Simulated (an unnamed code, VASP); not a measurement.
# Mo (Mo strained to the junction's net) in two plane-wave programs

One calculation is typed for both programs; each brings its own data sets. How far apart do they land? The structure shown is the end of the unnamed-code relaxation below.

Program: the unnamed code. Level of theory: plane waves, with VASP 6.6.1 beside it; PBE. Results are calculated unless marked as measured.

## 1. The structure

It takes space group I4/mmm (No. 139, tetragonal). The conventional cell has a = 3.078 Å, b = 3.078 Å, c = 3.221 Å, α = 90.00°, β = 90.00°, γ = 90.00°. Mo has 8 Mo at 2.71 Å nearest.

Structure file:

```cif
data_structure
_symmetry_space_group_name_H-M 'I4/mmm'
_symmetry_Int_Tables_number 139
_cell_length_a 3.0780
_cell_length_b 3.0780
_cell_length_c 3.2214
_cell_angle_alpha 90.000
_cell_angle_beta 90.000
_cell_angle_gamma 90.000
_cell_volume 30.52
loop_
_atom_site_label
_atom_site_type_symbol
_atom_site_symmetry_multiplicity
_atom_site_Wyckoff_symbol
_atom_site_fract_x
_atom_site_fract_y
_atom_site_fract_z
_atom_site_occupancy
Mo1 Mo 2 a 0.00000 0.00000 0.00000 1
```

## 2. The unnamed code: relaxation, PBE

The unnamed code runs on its default PAW (the set named soft_2) files.

This run makes the geometry at which the two programs are then compared.

Input file input.yaml:

```yaml
crystal:
  lattice:
    - [3.078, 0.0, 0.0]
    - [0.0, 3.078, 0.0]
    - [0.0, 0.0, 3.2004]
  atoms:
    - { symbol: Mo, position: [0.0, 0.0, 0.0] }
    - { symbol: Mo, position: [0.5, 0.5, 0.5] }
kpoints:
  mp_grid: { grid: [12, 12, 10] }
scf:
  occupations: { method: fermi_dirac, width: 0.1 }
  max_iter: 150
hamiltonian:
  xc: pbe
relax:
  f_tol: 0.01
  max_steps: 40
  cell: { fix: [a, b, angles] }
```

Started as:

```bash
$ dft run input.yaml --threads 4 --pin off --max-ram 12288MiB --backend cpu --events-out ev --progress --plain --runs-dir out
```

Numbers of over 12 decimals in the logs are rounded to 6 here.

The program printed:

```text
Engine: dft, aarch64-unknown-linux-gnu
Pseudopotentials: kind: paw
Pseudopotential: Mo, paw, valence charge 14, recommended cutoff 420 eV (normal), Mo.paw
Functional definition: PBE
  parameter kappa = 0.804
  parameter beta = 0.066725
  exchange = pbe_x(kappa = kappa, mu = beta*pi^2/3)
  correlation = pbe_c(beta = beta)
Crystal: 2 atoms, lattice volume = 30.321 Å³
Basis set: ecut = 420 eV, 603 PW (Γ), exchange–correlation on 48×48×48 points (8 copies of the dense FFT grid, shifted against one another)
Bands: 18, of which v1, the nominal top of the filled ones, is band 14 counted from 1 (13 counted from 0)
Symmetry: 32 space group operations
Space group: I4/mmm (ITA 139), of the structure as read, at distance tolerance 3.1e-5 Å
k-points: 168 of 1440
Non-local potential: Mo, projectors of the file, l = 0: 3, l = 1: 2, l = 2: 2, l = 3: 1
PAW form: soft (Blöchl's): semilocal exchange-correlation on the pseudo side does not see the compensation charge
PAW one-centre angular grid: Mo, 590 points (default); XC on 64 Gauss nodes
Initial density: superposition of atomic densities (neutral atoms: chi_scale 0, normalization atom), corrected by the library's trained network
Initial wavefunctions: pseudopotential atomic-orbital guess
Functional: x = pbe(κ = 0.804, μ = 0.219515), c = pbe(β = 0.066725)
SCF iter   1: F=—  HF=-9911.991142 eV  |F-HF|=—  |Δ(HF+E_count)|=         —  Δρ=3.26e-3  dr2=1.36e-3  ethr=1.77e-3  ⟨swp⟩=5.1  Hψ=13451  notcnv=0
preconditioner: auto → none  [metal: Δε(μ)=0.056 eV  Ē_g=4.784 eV  σ=0.100 eV  W_gap=0.14  n_scr=6 (ndim 8)  ℏωp=23.4 eV  f_vac=0.000  D(μ)=1.19/eV (n_scr^D=6)  sad-step TF]
SCF iter   2: F=—  HF=-9911.990896 eV  |F-HF|=—  |Δ(HF+E_count)|=   2.46e-4  Δρ=1.93e-3  dr2=4.88e-4  ethr=4.84e-6  ⟨swp⟩=2.1  Hψ=5691  notcnv=0
SCF iter   3: F=—  HF=-9911.990875 eV  |F-HF|=—  |Δ(HF+E_count)|=   2.14e-5  Δρ=3.44e-4  dr2=2.67e-5  ethr=1.74e-6  ⟨swp⟩=1.1  Hψ=3312  notcnv=0
SCF iter   4: F=—  HF=-9911.990863 eV  |F-HF|=—  |Δ(HF+E_count)|=   1.10e-5  Δρ=1.15e-4  dr2=1.14e-6  ethr=9.53e-8  ⟨swp⟩=2.2  Hψ=5198  notcnv=0
SCF iter   5: F=—  HF=-9911.990864 eV  |F-HF|=—  |Δ(HF+E_count)|=   6.71e-7  Δρ=2.48e-5  dr2=1.29e-7  ethr=4.07e-9  ⟨swp⟩=2.0  Hψ=5395  notcnv=0
SCF iter   6: F=-9911.990864 eV  HF=-9911.990864 eV  |F-HF|=8.91e-9  |Δ(HF+E_count)|=   4.95e-8  Δρ=7.93e-6  dr2=1.06e-8  ethr=3.57e-10  ⟨swp⟩=4.0  Hψ=9381  notcnv=0
SCF 1 converged in 6 iterations: F = -9911.990864 eV  dr2 = 1.06e-8
  greatest PAW one-centre occupation: 0.998 electrons in one spin orbital (limit 2), on the Mo atom at site 1 (counted from 0), in its partial waves of l = 0
relax step   1: F+E_penalty+E_count = -9911.99086409 eV  Δ(F+E_penalty+E_count) = +0.000e0 eV  max|allowed force component| = 1.528e-30 eV/Å  Δτ_max = 0.0000 Å  P = +11.734 GPa  Ω = 30.321 Å³  fix = [a, b, alpha, beta, gamma]  reactions: a +16.048, b +16.048 GPa  (6 SCF iters, dr2 threshold 1.00e-7 eV, accepted)
[...]
relax step   3: F+E_penalty+E_count = -9911.99270210 eV  Δ(F+E_penalty+E_count) = -1.838e-3 eV  max|allowed force component| = 1.676e-29 eV/Å  Δτ_max = 0.0000 Å  P = +9.723 GPa  Ω = 30.531 Å³  energy of the carried Pulay correction = -6.783e-5 eV  fix = [a, b, alpha, beta, gamma]  reactions: a +14.669, b +14.669 GPa  (6 SCF iters, accepted)
[...]
relax step   4: F+E_penalty+E_count = -9911.99271145 eV  Δ(F+E_penalty+E_count) = -9.347e-6 eV  max|allowed force component| = 2.919e-29 eV/Å  Δτ_max = 0.0000 Å  P = +9.825 GPa  Ω = 30.520 Å³  energy of the carried Pulay correction = -6.435e-5 eV  fix = [a, b, alpha, beta, gamma]  reactions: a +14.740, b +14.740 GPa  (6 SCF iters, dr2 threshold 7.12e-8 eV, accepted)
[...]
relax step   5: F+E_penalty+E_count = -9911.99277368 eV  Δ(F+E_penalty+E_count) = -6.223e-5 eV  max|allowed force component| = 1.992e-29 eV/Å  Δτ_max = 0.0000 Å  P = +9.824 GPa  Ω = 30.520 Å³  fix = [a, b, alpha, beta, gamma]  reactions: a +14.738, b +14.738 GPa  stress off target by 5.96e-3 GPa on what of the cell is left free  SCF on the basis re-selected at this cell (its energy is not comparable with the rows above)  (8 SCF iters)
basis re-selected at this cell: Δ(F+E_penalty+E_count) = -6.223e-5 eV, ΔP = -0.001 GPa vs the last step (what re-selecting the basis moved, of the pressure what is left beyond the Pulay correction that the steps carried, after the strain that the cell walked since its last selection, with what the two solves' SCF thresholds leave and, on support functions, any second-order correction that the steps lacked; it is no m [...]
SCF converged after 8 iterations
Free energy (F): -9911.992774 eV
Harris-Foulkes:  -9911.992774 eV  (|F-HF|=1.82e-12)
Internal energy: -9911.951144 eV  (E = F + TS)
E sigma→0 (E₀):  -9911.971959 eV
Entropy (-TS):   -0.041630 eV (-20.815 meV/atom)
Fermi energy:    21.709407 eV
--- Per-component energies (eV) ---
  E_band       = -93.575469
  E_kinetic    = 884.445287
  E_local      = -1533.367893  (includes V_loc(G=0)·N_el)
  E_nonlocal   = 285.603178
  E_hartree    = 508.668561
  E_xc         = -368.024243
  E_vxc        = -459.437135  (∫ρ·V_xc dr)
  E_paw        = -6402.708605  (= ΣΔE_a)
  E_vpaw       = -288.156116  (= ΣTr[D̂ρ^β])
  E_aug_tail   = 0.000088  (compensation charges beyond the density's cutoff)
  E_ewald      = -3286.567517
  E_smearing   = -0.041630  (= −TS)
  E_closure    = 0.000000  (closes the sum)
  Σ components = -9911.992774   (vs F -9911.992774, Δ=0.00e0)
--- Forces (eV/Å), atoms counted from 1 ---
  atom   1  Mo    -0.00000000    -0.00000000    -0.00000000
  atom   2  Mo    -0.00000000    -0.00000000    -0.00000000
  max |Σ_I F_I| component: 7.30e-29 eV/Å
--- Stress (GPa, compression-positive) ---
       14.738369      -0.000000       0.000000
       -0.000000      14.738369      -0.000000
        0.000000      -0.000000      -0.005958
  P = ⅓ Tr σ = 9.8236 GPa (98.236 kbar)
--- Band table (eV; the first three rows and the last of 168) ---
  k-point 0: bands = [... 10 lower, 16.1457, 20.1398, 20.1398, 20.6602, 23.0462, 23.7180, 25.7137, 25.8796]
  k-point 1: bands = [... 10 lower, 16.2582, 20.1552, 20.1552, 20.7524, 22.7532, 23.7786, 25.3196, 25.3196]
  k-point 2: bands = [... 10 lower, 16.6929, 20.2230, 20.2230, 21.0257, 21.9828, 23.9374, 24.1874, 24.1874]
  k-point 167: bands = [... 10 lower, 19.1138, 19.1138, 19.1138, 19.1138, 24.0225, 24.0225, 24.4285, 24.4285]
--- Relaxed structure (4 steps of the walk, 3 accepted, 1 SCFs on fresh bases) ---
  F+E_penalty+E_count = -9911.99277368 eV   max|allowed force component| = 1.992e-29 eV/Å   (the final SCF, on the basis selected at the relaxed cell)
  cell:  # Å, volume = 30.5202 Å³
    - [3.078, 0, 0.0]
    - [0, 3.078, 0.0]
    - [0.0, 0.0, 3.221443]
  atoms:
    - { symbol: Mo, position: [0.0, 0.0, 0.0] }
    - { symbol: Mo, position: [0.500000, 0.500000, 0.5] }
```

Wall time 6.6 s (4 threads of Arm Neoverse V1, shared host); peak memory 0.39 GiB.

## 3. VASP: single point, PBE

The same cell, functional, mesh and smearing now go to VASP, with its own data sets.

Lines of VASP's logs that name or quote its potential files are left out.

Input file INCAR:

```
SYSTEM = Mo
PREC = Accurate
ENCUT = 500
EDIFF = 1E-06
NELM = 120
ISMEAR = -1
SIGMA = 0.1
LREAL = .FALSE.
ALGO = Normal
GGA = PE
NBANDS = 20
LASPH = .TRUE.
LORBIT = 11
LWAVE = .FALSE.
LCHARG = .FALSE.
ISIF = 2
GGA_COMPAT = .FALSE.
```

Input file POSCAR:

```
Mo
1.0
    3.0780000000      0.0000000000      0.0000000000
    0.0000000000      3.0780000000      0.0000000000
    0.0000000000      0.0000000000      3.2214425027
Mo
2
Direct
    0.0000000000      0.0000000000      0.0000000000
    0.5000000000      0.5000000000      0.5000000000
```

Input file KPOINTS:

```
Automatic mesh
0
Gamma
12 12 10
0 0 0
```

The projector-augmented-wave data sets are Mo_sv (PBE family, release 64).

Started as:

```bash
$ mpirun -np 1 vasp_std
```

The program printed:

```text
[banner, memory and clock lines left out]
running    1 mpi-ranks, on    1 nodes
 distrk:  each k-point on    1 cores,    1 groups
 distr:  one band on    1 cores,    1 groups

 POSCAR found type information on POSCAR Mo
 POSCAR found :  1 types and       2 ions
 LDA part: xc-table for (Slater+PW92), standard interpolation
 POSCAR, INCAR and KPOINTS ok, starting setup
 FFT: planning ... GRIDC
 FFT: planning ... GRID_SOFT
 FFT: planning ... GRID
 WAVECAR not read
 entering main loop
       N       E                     dE             d eps       ncg     rms          rms(c)
DAV:   1     0.265813597340E+03    0.26581E+03   -0.16621E+04  6720   0.143E+03
DAV:   2    -0.172301010229E+02   -0.28304E+03   -0.27568E+03  7628   0.440E+02
DAV:   3    -0.230443215983E+02   -0.58142E+01   -0.57048E+01  7348   0.631E+01
DAV:   4    -0.230779242666E+02   -0.33603E-01   -0.33575E-01  7044   0.486E+00
DAV:   5    -0.230781158728E+02   -0.19161E-03   -0.19160E-03  7244   0.384E-01    0.219E+01
DAV:   6    -0.219809069236E+02    0.10972E+01   -0.20947E+00  6860   0.132E+01    0.630E+00
DAV:   7    -0.218235363596E+02    0.15737E+00   -0.46896E-01  7016   0.569E+00    0.123E+00
DAV:   8    -0.218157912250E+02    0.77451E-02   -0.85148E-03  6936   0.945E-01    0.255E-01
DAV:   9    -0.218159107267E+02   -0.11950E-03   -0.26708E-04  8268   0.172E-01    0.983E-02
DAV:  10    -0.218159301632E+02   -0.19437E-04   -0.27641E-05  6900   0.533E-02    0.133E-02
DAV:  11    -0.218159306103E+02   -0.44707E-06   -0.58239E-07  3612   0.582E-03
   1 F= -.21815931E+02 E0= -.21795091E+02  d E =-.416800E-01
```

From OUTCAR (step 3):

```text
ion  position               nearest neighbor table
   1  0.000  0.000  0.000-   2 2.71   2 2.71   2 2.71   2 2.71   2 2.71   2 2.71   2 2.71   2 2.71

  LATTYP: Found a simple tetragonal cell.
 ALAT       =     3.0780000000
 C/A-ratio  =     1.0466025025

 Subroutine GETGRP returns: Found 16 space group operations
 (whereof 16 operations were pure point group operations)

The static configuration has the point symmetry D_4h.

 Found    168 irreducible k-points:

   k-points           NKPTS =    168   k-points in BZ     NKDIM =    168   number of bands    NBANDS=     20

   dimension x,y,z NGX =    24 NGY =   24 NGZ =   24
   dimension x,y,z NGXF=    48 NGYF=   48 NGZF=   48

   ENCUT  =  500.0 eV  36.75 Ry    6.06 a.u.   5.61  5.61  5.87*2*pi/ulx,y,z

   NELECT =      28.0000    total number of electrons

 k-points in reciprocal lattice and weights: Automatic mesh
   0.00000000  0.00000000  0.00000000       0.001
   0.08333333  0.00000000  0.00000000       0.003
   0.16666667  0.00000000  0.00000000       0.003
   0.25000000  0.00000000  0.00000000       0.003
   0.33333333  0.00000000  0.00000000       0.003
   0.41666667  0.00000000  0.00000000       0.003
   0.50000000  0.00000000  0.00000000       0.001
   0.08333333  0.08333333  0.00000000       0.003
   0.16666667  0.08333333  0.00000000       0.006
[...]
0.50000000  0.41666667  0.50000000       0.003
   0.50000000  0.50000000  0.50000000       0.001

 average (electrostatic) potential at core
       1 -68.7567       2 -68.7567

 E-fermi :  12.9913

 k-point     1 :       0.0000    0.0000    0.0000
  band No.  band energies     occupation
    ...
     10       7.2996      2.00000
     11       7.4235      2.00000
     12      11.4222      2.00000
     13      11.4222      2.00000
     14      11.9433      1.99994
     15      14.3316      0.00000
     16      15.0036      0.00000
     17      17.0010      0.00000
     18      17.1669      0.00000
     19      17.1669      0.00000
    ...

 k-point     2 :       0.0833    0.0000    0.0000
  band No.  band energies     occupation
    ...
     10       7.3994      2.00000
     11       7.5584      2.00000
     12      11.4012      2.00000
     13      11.4942      2.00000
     14      11.9171      1.99996
     15      14.3182      0.00000
     16      14.8901      0.00000
     17      16.5731      0.00000
     18      16.6173      0.00000
     19      17.0234      0.00000
    ...

 k-point     3 :       0.1667    0.0000    0.0000
  band No.  band energies     occupation
    ...
     10       7.6683      2.00000
     11       7.9619      2.00000
     12      11.3594      2.00000
     13      11.7084      1.99999
     14      11.8603      1.99998
     15      13.9395      0.00015
     16      14.9355      0.00000
     17      15.5332      0.00000
     18      15.6441      0.00000
     19      16.6192      0.00000
    ...

  Total        2.9232557      2.9232557      0.1177539      0.0000000      0.0000000     -0.0000000
  in kB      153.4580864    153.4580864      6.1815641      0.0000000      0.0000000     -0.0000000
  external PRESSURE =     104.3659123 kB  Pullay stress =       0.0000000 kB

  energy-cutoff  :      500.00
  volume of cell :       30.52
      direct lattice vectors                 reciprocal lattice vectors
     3.078000000  0.000000000  0.000000000     0.324886290  0.000000000  0.000000000
     0.000000000  3.078000000  0.000000000     0.000000000  0.324886290  0.000000000
     0.000000000  0.000000000  3.221442503     0.000000000  0.000000000  0.310419944

 POSITION                                       TOTAL-FORCE (eV/Angst)
 -----------------------------------------------------------------------------------
      0.00000      0.00000      0.00000        -0.000000     -0.000000     -0.000000
      1.53900      1.53900      1.61072         0.000000      0.000000      0.000000
 -----------------------------------------------------------------------------------
    total drift:                                0.000000      0.000000     -0.000000

  FREE ENERGIE OF THE ION-ELECTRON SYSTEM (eV)
  ---------------------------------------------------
  free  energy   TOTEN  =       -21.8159306103 eV

  energy  without entropy=      -21.7742506480  energy(sigma->0) =      -21.79509063

 total charge
# of ion       s       p       d       tot
------------------------------------------
    1        2.391   6.214   3.953  12.558
    2        2.391   6.214   3.953  12.558
--------------------------------------------------
tot          4.782  12.428   7.906  25.116

[... 3 further parts left out ...]
```

The run ends at a pressure of 10.44 GPa.

## 4. Comparison

Known differences besides the potentials themselves: the cutoff is 420 eV in the unnamed code and 500 eV in VASP; the unnamed code's pressure holds a Pulay correction, VASP's none. Total energies have different zeros and are not compared.

Both answers:

```
      quantity  unnamed  VASP  difference
pressure (GPa)    9.82  10.44       -0.61
```

## 5. Outcome

```json
{
 "difference in pressure (single point, PBE)": "-0.61 GPa"
}
```

In words: The difference in pressure is -0.61 GPa (single point, PBE), within the 1 GPa picked in this series as the mark of a large difference. Such differences can come from data sets, numerical settings and the points named under the comparisons, not from the functional's error against experiment.

[Lines on the potential files, build, host, timing and source positions are cut from VASP's logs without a mark.]

[Logs are printed without paths, hosts, clocks, repeated set-up lines and the standing remarks that a program may print on its own settings, such as how far it seeks lower states.]

[Hosts, paths, dates, database ids (printed as entryN), source tags and the programs' standing remarks are cut or masked in the printed files.]

[VASP runs that did not converge can be left out without a line of their own.]
